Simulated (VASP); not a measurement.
Input:

```xyz
5
Lattice="3.9000 0.0000 0.0000 0.0000 3.9000 0.0000 0.0000 0.0000 4.1500" Properties=species:S:1:pos:R:3 pbc="T T T"
Ti     1.9500     1.9500     2.2327
Pb     0.0000     0.0000     0.0000
O      1.9500     1.9500     0.4648
O      0.0000     1.9500     2.5398
O      1.9500     0.0000     2.5398
```

The numbers are results of PBE GGA, VASP's PBE PAW potentials (set 64) (plane waves; VASP), not measurements. Numerical set-up: 400 eV cut-off, 5×5×4 Γ-centred mesh, Fermi-Dirac smearing of 0.050 eV, potentials Ti_sv Pb_d O.

Task: What does the run give for the energy per atom (σ→0), largest force?

Result: 
```yaml
energy per atom (σ→0): -7572 meV/atom
largest_force: 0.423 eV/Å
```

The structure is a typed PbTiO3 crystal (P4mm). The cell was not relaxed at this level.
